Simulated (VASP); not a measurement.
# EuAl2Si2 with PBEsol + U: from relaxation to properties, part 2 of 12

Wanted: the relaxed cell of EuAl2Si2 and its properties. The start is a cell from a database of measured crystal structures.

VASP 6.6.1, plane waves and PAW; the level of theory is named at each step.

Still holding for the runs below: The k-mesh is coarse for a metal.

So far. Step 2 (Magnetic order: ferromagnetic): The run ends ferromagnetic with a largest moment of 6.72 μB, and the mesh shows no gap.

### 3. Magnetic order: antiferromagnetic, q = (0, 0, 1/2)

This step: PBEsol, DFT+U (Eu f 6 eV), spin-polarised from an antiferromagnetic start; plane waves and PAW (Eu, Al, Si) (VASP 6.6.1).

System of this step: EuAl2Si2. Symmetry: P-3m1, No. 164, trigonal system. The conventional cell has a = 4.181 Å, b = 4.181 Å, c = 7.259 Å, α = 90.00°, β = 90.00°, γ = 120.00°. Nearest to Eu lie 6 Si at 3.07 Å. Al has 4 Si at 2.54 to 2.67 Å nearest. Si has 4 Al at 2.54 to 2.67 Å and 3 Eu at 3.07 Å nearest. Farther neighbours are not listed.

Next, a pattern with opposite moments, which needs a doubled cell; q is given in the reciprocal vectors of the primitive cell.

INCAR reads:

```
SYSTEM = EuAl2Si2
PREC = Accurate
ENCUT = 450
EDIFF = 1E-06
NELM = 150
ISMEAR = 1
SIGMA = 0.2
LREAL = .FALSE.
ALGO = Normal
GGA = PS
NBANDS = 46
ISPIN = 2
MAGMOM = 7 -7 0 0 0 0 0 0 0 0
LDAU = .TRUE.
LDAUTYPE = 2
LDAUL = 3 -1 -1
LDAUU = 6 0 0
LDAUJ = 0 0 0
LDAUPRINT = 1
LASPH = .TRUE.
LMAXMIX = 6
AMIX = 0.2
BMIX = 1E-04
AMIX_MAG = 0.8
BMIX_MAG = 1E-04
LORBIT = 11
LWAVE = .FALSE.
LCHARG = .FALSE.
KPAR = 8
ISIF = 2
```

POSCAR reads:

```
EuAl2Si2
1.0
    4.1810000000      0.0000000000      0.0000000000
   -2.0905000000      3.6208522132      0.0000000000
    0.0000000000      0.0000000000     14.5180000000
Eu Al Si
2 4 4
Direct
    0.0000000000      0.0000000000      0.0000000000
    0.0000000000      0.0000000000      0.5000000000
    0.3333333333      0.6666666667      0.3149000000
    0.3333333333      0.6666666667      0.8149000000
    0.6666666667      0.3333333333      0.1851000000
    0.6666666667      0.3333333333      0.6851000000
    0.3333333333      0.6666666667      0.1308500000
    0.3333333333      0.6666666667      0.6308500000
    0.6666666667      0.3333333333      0.3691500000
    0.6666666667      0.3333333333      0.8691500000
```

KPOINTS reads:

```
Automatic mesh
0
Gamma
6 6 2
0 0 0
```

The projector-augmented-wave data sets are Eu, Al and Si (PBE family, release 64).

Launch:

```sh
mpirun -np 8 vasp_std
```

What it wrote:

```text
[banner, memory and clock lines left out]
running    8 mpi-ranks, on    1 nodes
 distrk:  each k-point on    1 cores,    8 groups
 distr:  one band on    1 cores,    1 groups

 POSCAR found type information on POSCAR EuAlSi
 POSCAR found :  3 types and      10 ions
 [... a notice as in an earlier step ...]

 [... a notice as in an earlier step ...]

 LDA part: xc-table for (Slater+PW92), standard interpolation
 POSCAR, INCAR and KPOINTS ok, starting setup
 FFT: planning ... GRIDC
 FFT: planning ... GRID_SOFT
 FFT: planning ... GRID
 WAVECAR not read
 entering main loop
       N       E                     dE             d eps       ncg     rms          rms(c)
DAV:   1     0.463879728489E+03    0.46388E+03   -0.19062E+04  3534   0.360E+03
DAV:   2     0.708925099094E+02   -0.39299E+03   -0.35159E+03  4048   0.541E+02
DAV:   3    -0.393481527132E+02   -0.11024E+03   -0.10661E+03  3936   0.208E+02
DAV:   4    -0.512899327115E+02   -0.11942E+02   -0.11839E+02  4832   0.621E+01
DAV:   5    -0.531603004492E+02   -0.18704E+01   -0.18652E+01  4968   0.227E+01    0.522E+01
DAV:   6    -0.644735401424E+02   -0.11313E+02   -0.40257E+00  4952   0.326E+01    0.279E+01
DAV:   7    -0.644797752878E+02   -0.62351E-02   -0.34516E+00  5104   0.385E+01    0.197E+01
DAV:   8    -0.644622447506E+02    0.17531E-01   -0.50995E-01  4878   0.103E+01    0.130E+01
DAV:   9    -0.644437852875E+02    0.18459E-01   -0.19174E-01  4828   0.315E+00    0.817E+00
DAV:  10    -0.644449874030E+02   -0.12021E-02   -0.53929E-02  4866   0.185E+00    0.336E+00
DAV:  11    -0.644378062073E+02    0.71812E-02   -0.29450E-02  4428   0.340E+00    0.203E+00
DAV:  12    -0.644381282819E+02   -0.32207E-03   -0.12439E-02  4770   0.110E+00    0.213E+00
DAV:  13    -0.644384550099E+02   -0.32673E-03   -0.39417E-03  3718   0.237E-01    0.170E+00
DAV:  14    -0.644385116265E+02   -0.56617E-04   -0.17382E-03  4886   0.445E-01    0.132E+00
DAV:  15    -0.644384937635E+02    0.17863E-04   -0.66812E-04  4334   0.130E-01    0.103E+00
DAV:  16    -0.644385244889E+02   -0.30725E-04   -0.23048E-04  4846   0.224E-01    0.524E-01
DAV:  17    -0.644385114078E+02    0.13081E-04   -0.13655E-04  4398   0.894E-02    0.355E-01
DAV:  18    -0.644385085572E+02    0.28507E-05   -0.53083E-05  4156   0.422E-02    0.312E-01
DAV:  19    -0.644385107819E+02   -0.22247E-05   -0.15933E-05  3646   0.255E-02    0.324E-01
DAV:  20    -0.644385098329E+02    0.94899E-06   -0.11545E-06  2020   0.307E-02
   1 F= -.64438510E+02 E0= -.64438279E+02  d E =-.692658E-03  mag=    -0.0000
```

Wall time 2.1 min (8 MPI ranks of Intel Xeon Platinum 8488C (Sapphire Rapids), shared host); peak memory 3.8 GiB.

Parts of OUTCAR (step 3):

```text
  LATTYP: Found a hexagonal cell.
 ALAT       =     4.1810000000
 C/A-ratio  =     3.4723750299

The static configuration has the point symmetry D_3d.

 Found     14 irreducible k-points:

   k-points           NKPTS =     14   k-points in BZ     NKDIM =     14   number of bands    NBANDS=     46

   dimension x,y,z NGX =    30 NGY =   30 NGZ =  100
   dimension x,y,z NGXF=    60 NGYF=   60 NGZF=  200

   ENCUT  =  450.0 eV  33.07 Ry    5.75 a.u.   7.23  7.23 25.11*2*pi/ulx,y,z

   NELECT =      62.0000    total number of electrons

atom =   1  type =  1  l = 3

 onsite density matrix

spin component  1

  0.9693 -0.0000 -0.0000 -0.0023  0.0000  0.0000  0.0000
 -0.0000  0.9662 -0.0000  0.0000  0.0042 -0.0000 -0.0000
 -0.0000 -0.0000  0.9674 -0.0000 -0.0000  0.0042  0.0000
 -0.0023  0.0000 -0.0000  0.9711 -0.0000 -0.0000 -0.0000
  0.0000  0.0042 -0.0000 -0.0000  0.9674  0.0000 -0.0000
  0.0000 -0.0000  0.0042 -0.0000  0.0000  0.9662  0.0000
  0.0000 -0.0000  0.0000 -0.0000 -0.0000  0.0000  0.9732

spin component  2

  0.0009  0.0000 -0.0000  0.0007 -0.0000 -0.0000 -0.0000
  0.0000  0.0020 -0.0000 -0.0000 -0.0002 -0.0000  0.0000
 -0.0000 -0.0000  0.0010 -0.0000  0.0000 -0.0002 -0.0000
  0.0007 -0.0000 -0.0000  0.0009  0.0000 -0.0000  0.0000
 -0.0000 -0.0002  0.0000  0.0000  0.0010  0.0000 -0.0000
 -0.0000 -0.0000 -0.0002 -0.0000  0.0000  0.0020  0.0000
 -0.0000  0.0000 -0.0000  0.0000 -0.0000  0.0000  0.0006

 occupancies and eigenvectors

  o =  0.0002  v =  0.0000  0.0000  0.0000  0.0000  0.0000  0.0000  0.0000  0.7009 -0.0000  0.0000 -0.7132  0.0000 -0.0000  0.0000      0.0000  0.0000  0.0000  0.0000  0.0000  0.0000  0.0000  0.0000  0.0000  0.0000  0.0000  0.0000  0.0000  0.0000
  o =  0.0006  v =  0.0000  0.0000  0.0000  0.0000  0.0000  0.0000  0.0000  0.0000 -0.0000 -0.0000 -0.0000 -0.0000 -0.0000 -1.0000      0.0000  0.0000  0.0000  0.0000  0.0000  0.0000  0.0000  0.0000  0.0000  0.0000  0.0000  0.0000  0.0000  0.0000
  o =  0.0009  v =  0.0000  0.0000  0.0000  0.0000  0.0000  0.0000  0.0000  0.0000 -0.0000  0.9730  0.0000 -0.0001  0.2306 -0.0000      0.0000  0.0000  0.0000  0.0000  0.0000  0.0000  0.0000  0.0000  0.0000  0.0000  0.0000  0.0000  0.0000  0.0000
  o =  0.0009  v =  0.0000  0.0000  0.0000  0.0000  0.0000  0.0000  0.0000  0.0000  0.2306  0.0001  0.0000  0.9730  0.0000 -0.0000      0.0000  0.0000  0.0000  0.0000  0.0000  0.0000  0.0000  0.0000  0.0000  0.0000  0.0000  0.0000  0.0000  0.0000
  o =  0.0016  v =  0.0000  0.0000  0.0000  0.0000  0.0000  0.0000  0.0000  0.7132 -0.0000 -0.0000  0.7009 -0.0000  0.0000 -0.0000      0.0000  0.0000  0.0000  0.0000  0.0000  0.0000  0.0000  0.0000  0.0000  0.0000  0.0000  0.0000  0.0000  0.0000
  o =  0.0020  v =  0.0000  0.0000  0.0000  0.0000  0.0000  0.0000  0.0000  0.0000 -0.9730  0.0002  0.0000  0.2306 -0.0007 -0.0000      0.0000  0.0000  0.0000  0.0000  0.0000  0.0000  0.0000  0.0000  0.0000  0.0000  0.0000  0.0000  0.0000  0.0000
  o =  0.0020  v =  0.0000  0.0000  0.0000  0.0000  0.0000  0.0000  0.0000  0.0000  0.0007  0.2306  0.0000 -0.0002 -0.9730  0.0000      0.0000  0.0000  0.0000  0.0000  0.0000  0.0000  0.0000  0.0000  0.0000  0.0000  0.0000  0.0000  0.0000  0.0000
  o =  0.9626  v = -0.0000  0.0000 -0.6528  0.0000 -0.0000  0.7575 -0.0000  0.0000  0.0000  0.0000  0.0000  0.0000  0.0000  0.0000      0.0000  0.0000  0.0000  0.0000  0.0000  0.0000  0.0000  0.0000  0.0000  0.0000  0.0000  0.0000  0.0000  0.0000
  o =  0.9626  v =  0.0000  0.7575  0.0000  0.0000 -0.6528 -0.0000 -0.0000  0.0000  0.0000  0.0000  0.0000  0.0000  0.0000  0.0000      0.0000  0.0000  0.0000  0.0000  0.0000  0.0000  0.0000  0.0000  0.0000  0.0000  0.0000  0.0000  0.0000  0.0000
  o =  0.9677  v =  0.8275  0.0000  0.0000  0.5614  0.0000  0.0000  0.0000  0.0000  0.0000  0.0000  0.0000  0.0000  0.0000  0.0000      0.0000  0.0000  0.0000  0.0000  0.0000  0.0000  0.0000  0.0000  0.0000  0.0000  0.0000  0.0000  0.0000  0.0000
  o =  0.9710  v = -0.0000  0.0000  0.7575  0.0000  0.0000  0.6528  0.0000  0.0000  0.0000  0.0000  0.0000  0.0000  0.0000  0.0000      0.0000  0.0000  0.0000  0.0000  0.0000  0.0000  0.0000  0.0000  0.0000  0.0000  0.0000  0.0000  0.0000  0.0000
  o =  0.9710  v =  0.0000 -0.6528  0.0000 -0.0000 -0.7575  0.0000 -0.0000  0.0000  0.0000  0.0000  0.0000  0.0000  0.0000  0.0000      0.0000  0.0000  0.0000  0.0000  0.0000  0.0000  0.0000  0.0000  0.0000  0.0000  0.0000  0.0000  0.0000  0.0000
  o =  0.9726  v =  0.5614  0.0000  0.0000 -0.8275  0.0000  0.0000 -0.0000  0.0000  0.0000  0.0000  0.0000  0.0000  0.0000  0.0000      0.0000  0.0000  0.0000  0.0000  0.0000  0.0000  0.0000  0.0000  0.0000  0.0000  0.0000  0.0000  0.0000  0.0000
  o =  0.9732  v =  0.0000 -0.0000  0.0000 -0.0000 -0.0000  0.0000  1.0000  0.0000  0.0000  0.0000  0.0000  0.0000  0.0000  0.0000      0.0000  0.0000  0.0000  0.0000  0.0000  0.0000  0.0000  0.0000  0.0000  0.0000  0.0000  0.0000  0.0000  0.0000

atom =   2  type =  1  l = 3

 onsite density matrix

spin component  1

  0.0009  0.0000 -0.0000  0.0007  0.0000 -0.0000  0.0000
  0.0000  0.0020  0.0000  0.0000 -0.0002  0.0000  0.0000
 -0.0000  0.0000  0.0010 -0.0000  0.0000 -0.0002  0.0000
  0.0007  0.0000 -0.0000  0.0009  0.0000 -0.0000  0.0000
  0.0000 -0.0002  0.0000  0.0000  0.0010  0.0000 -0.0000
 -0.0000  0.0000 -0.0002 -0.0000  0.0000  0.0020  0.0000
[...]
o =  0.9710  v =  0.0000  0.0000  0.0000  0.0000  0.0000  0.0000  0.0000  0.0000 -0.0000 -0.7575 -0.0000 -0.0000 -0.6528 -0.0000      0.0000  0.0000  0.0000  0.0000  0.0000  0.0000  0.0000  0.0000  0.0000  0.0000  0.0000  0.0000  0.0000  0.0000
  o =  0.9710  v =  0.0000  0.0000  0.0000  0.0000  0.0000  0.0000  0.0000 -0.0000 -0.6528  0.0000  0.0000 -0.7575  0.0000 -0.0000      0.0000  0.0000  0.0000  0.0000  0.0000  0.0000  0.0000  0.0000  0.0000  0.0000  0.0000  0.0000  0.0000  0.0000
  o =  0.9726  v =  0.0000  0.0000  0.0000  0.0000  0.0000  0.0000  0.0000 -0.5614  0.0000 -0.0000  0.8275  0.0000 -0.0000  0.0000      0.0000  0.0000  0.0000  0.0000  0.0000  0.0000  0.0000  0.0000  0.0000  0.0000  0.0000  0.0000  0.0000  0.0000
  o =  0.9732  v =  0.0000  0.0000  0.0000  0.0000  0.0000  0.0000  0.0000 -0.0000  0.0000  0.0000  0.0000  0.0000  0.0000 -1.0000      0.0000  0.0000  0.0000  0.0000  0.0000  0.0000  0.0000  0.0000  0.0000  0.0000  0.0000  0.0000  0.0000  0.0000

 E-fermi :   4.9680

 spin component 1
 k-point     1 :       0.0000    0.0000    0.0000
  band No.  band energies     occupation
    ...
     24       4.0013      1.00000
     25       4.2911      1.00001
     26       4.2911      1.00001
     27       4.4563      1.00089
     28       4.4563      1.00089
     29       5.2611     -0.02916
     30       5.4383     -0.00219
     31       5.4383     -0.00219
     32       5.5427     -0.00019
     33       5.8960     -0.00000
    ...

 k-point     2 :       0.1667    0.0000    0.0000
  band No.  band energies     occupation
    ...
     27       3.9776      1.00000
     28       4.1474      1.00000
     29       4.5397      1.00492
     30       4.7695      1.02435
     31       4.8957      0.78494
     32       5.8725     -0.00000
     33       6.0584     -0.00000
     34       6.7789     -0.00000
     35       7.1620     -0.00000
     36       7.3935     -0.00000
    ...

 k-point     3 :       0.3333   -0.0000    0.0000
  band No.  band energies     occupation
    ...
     27       3.9711      1.00000
     28       4.0426      1.00000
     29       4.0875      1.00000
     30       4.1757      1.00000
     31       4.5186      1.00332
     32       5.0899      0.07578
     33       5.5624     -0.00011
     34       6.1717     -0.00000
     35       6.5371     -0.00000
     36       7.0641     -0.00000
    ...

 k-point     4 :       0.5000    0.0000    0.0000
  band No.  band energies     occupation
    ...
     28       3.9721      1.00000
     29       3.9884      1.00000
     30       4.4730      1.00129
     31       4.4976      1.00218
     32       4.7244      1.03545
     33       5.1724     -0.02726
     34       5.6066     -0.00003
     35       6.7839     -0.00000
     36       6.9030     -0.00000
     37       7.1415     -0.00000
    ...

  Total       -1.7277192     -1.7277192     -5.0081926      0.0000000      0.0000000      0.0000000
  in kB      -12.5946464    -12.5946464    -36.5084878      0.0000000      0.0000000      0.0000000
  external PRESSURE =     -20.5659269 kB  Pullay stress =       0.0000000 kB

  energy-cutoff  :      450.00
  volume of cell :      219.78
      direct lattice vectors                 reciprocal lattice vectors
     4.181000000  0.000000000  0.000000000     0.239177230  0.138089038  0.000000000
    -2.090500000  3.620852213  0.000000000     0.000000000  0.276178077  0.000000000
     0.000000000  0.000000000 14.518000000     0.000000000  0.000000000  0.068880011

 POSITION                                       TOTAL-FORCE (eV/Angst)
 -----------------------------------------------------------------------------------
      0.00000      0.00000      0.00000        -0.000000     -0.000000     -0.000000
      0.00000      0.00000      7.25900        -0.000000     -0.000000     -0.000000
     -0.00000      2.41390      4.57172         0.000000      0.000000     -0.092463
     -0.00000      2.41390     11.83072         0.000000     -0.000000     -0.092463
      2.09050      1.20695      2.68728        -0.000000      0.000000      0.092463
      2.09050      1.20695      9.94628        -0.000000      0.000000      0.092463
     -0.00000      2.41390      1.89968        -0.000000     -0.000000      0.487818
     -0.00000      2.41390      9.15868        -0.000000     -0.000000      0.487818
      2.09050      1.20695      5.35932         0.000000      0.000000     -0.487818
      2.09050      1.20695     12.61832        -0.000000      0.000000     -0.487818
 -----------------------------------------------------------------------------------
    total drift:                                0.000000     -0.000000      0.000000

  FREE ENERGIE OF THE ION-ELECTRON SYSTEM (eV)
  ---------------------------------------------------
  free  energy   TOTEN  =       -64.4385098329 eV

  energy  without entropy=      -64.4378171746  energy(sigma->0) =      -64.43827895

 total charge
# of ion       s       p       d       f       tot
--------------------------------------------------
    1        2.033   5.735   0.329   6.781  14.878
    2        2.033   5.735   0.329   6.781  14.878
    3        0.397   0.353   0.000   0.000   0.750
    4        0.397   0.353   0.000   0.000   0.750
    5        0.397   0.353   0.000   0.000   0.750
    6        0.397   0.353   0.000   0.000   0.750
    7        0.775   0.929   0.000   0.000   1.704
    8        0.775   0.929   0.000   0.000   1.704
    9        0.775   0.929   0.000   0.000   1.704
   10        0.775   0.929   0.000   0.000   1.704
--------------------------------------------------
tot          8.754  16.596   0.658  13.562  39.570

 magnetization (x)
# of ion       s       p       d       f       tot
--------------------------------------------------
    1       -0.010  -0.099   0.073   6.765   6.729
    2        0.010   0.099  -0.073  -6.765  -6.729
    3        0.003   0.003   0.000   0.000   0.005
    4       -0.003  -0.003   0.000   0.000  -0.005
    5       -0.003  -0.003   0.000   0.000  -0.005
    6        0.003   0.003   0.000   0.000   0.005
    7       -0.007  -0.005   0.000   0.000  -0.012
    8        0.007   0.005   0.000   0.000   0.012
    9        0.007   0.005   0.000   0.000   0.012
   10       -0.007  -0.005   0.000   0.000  -0.012
--------------------------------------------------
tot          0.000   0.000  -0.000   0.000  -0.000

[... 1 part as in an earlier step ...]

[... 6 further parts left out ...]
```

At this level the cell is under a tension of 2.1 GPa, so at these settings it is away from equilibrium.

This step gave:

```
SCF cycles              : 20
electrons               : 62
bands                   : 46
irreducible k-points    : 14
free energy (TOTEN)     : -64.4385 eV
energy at zero smearing : -64.4383 eV
Fermi energy            : 4.968 eV
pressure                : -2.057 GPa
```

Spin moment in the PAW sphere by atom:

| atom | spin moment in the PAW sphere (μB) |
| --- | --- |
| Eu1 | 6.73 |
| Eu2 | -6.73 |
| Al3 | 0.01 |
| Al4 | -0.01 |
| Al5 | -0.01 |
| Al6 | 0.01 |
| Si7 | -0.01 |
| Si8 | 0.01 |
| Si9 | 0.01 |
| Si10 | -0.01 |

Force by atom:

| atom | x (eV/Å) | y (eV/Å) | z (eV/Å) | size |
| --- | --- | --- | --- | --- |
| Eu1 | 0.000 | 0.000 | 0.000 | 0.000 |
| Eu2 | 0.000 | 0.000 | 0.000 | 0.000 |
| Al3 | 0.000 | 0.000 | -0.092 | 0.092 |
| Al4 | 0.000 | 0.000 | -0.092 | 0.092 |
| Al5 | 0.000 | 0.000 | 0.092 | 0.092 |
| Al6 | 0.000 | 0.000 | 0.092 | 0.092 |
| Si7 | 0.000 | 0.000 | 0.488 | 0.488 |
| Si8 | 0.000 | 0.000 | 0.488 | 0.488 |
| Si9 | 0.000 | 0.000 | -0.488 | 0.488 |
| Si10 | 0.000 | 0.000 | -0.488 | 0.488 |

The energy lies -0.0 meV an atom from the first pattern. The run ends antiferromagnetic with a largest moment of 6.73 μB, and the mesh shows no gap.

(Continued in part 3 of 12.)

[Lines on the potential files, build, host, timing and source positions are cut from VASP's logs without a mark.]

[Logs are printed without paths, hosts, clocks, repeated set-up lines and the standing remarks that a program may print on its own settings, such as how far it seeks lower states.]

[Hosts, paths, dates, database ids (printed as entryN), source tags and the programs' standing remarks are cut or masked in the printed files.]

[A measured line is paired with the nearest computed mode of its activity, which favours agreement.]

[In band tables of VASP the shares of atoms and orbitals are scaled to a sum of 1 inside the atoms' spheres.]
